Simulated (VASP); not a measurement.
Input:

```
CELL_PARAMETERS angstrom
      0.00000     2.23665     2.23665
      2.23665     0.00000     2.23665
      2.23665     2.23665     0.00000
ATOMIC_POSITIONS crystal
  Si 0.00000 0.00000 0.00000
  C  0.25000 0.25000 0.25000
```

Level of theory: RPA correlation on PBE orbitals, VASP's PBE PAW potentials (set 64) (plane waves; VASP). Numerical set-up: PREC = Normal, 500 eV cut-off, 4×4×4 Γ-centred mesh, Gaussian smearing of 0.010 eV, potentials Si_GW C_GW_new.

The mesh is coarse, so the correlation energy is not converged in k-points.

Problem. The job: SiC (zinc blende), 2 atoms, RPA@PBE, RPA step (588 bands), 500 eV, 4×4×4 Γ-centred mesh. Roughly how much core time does it take on a busy server core?

Solution. About 6 core-minutes (one run on a shared machine, a rough figure). It had 8 irreducible k-points, 588 bands, up to 588 plane waves and 0 electronic steps.

The compound is SiC in the zinc blende structure. This cell is one point of a volume scan, at 1.08 of the reference volume. The k-mesh is coarse (spacing up to 0.61 per Å, 2π included), so the numbers may not be converged in it.
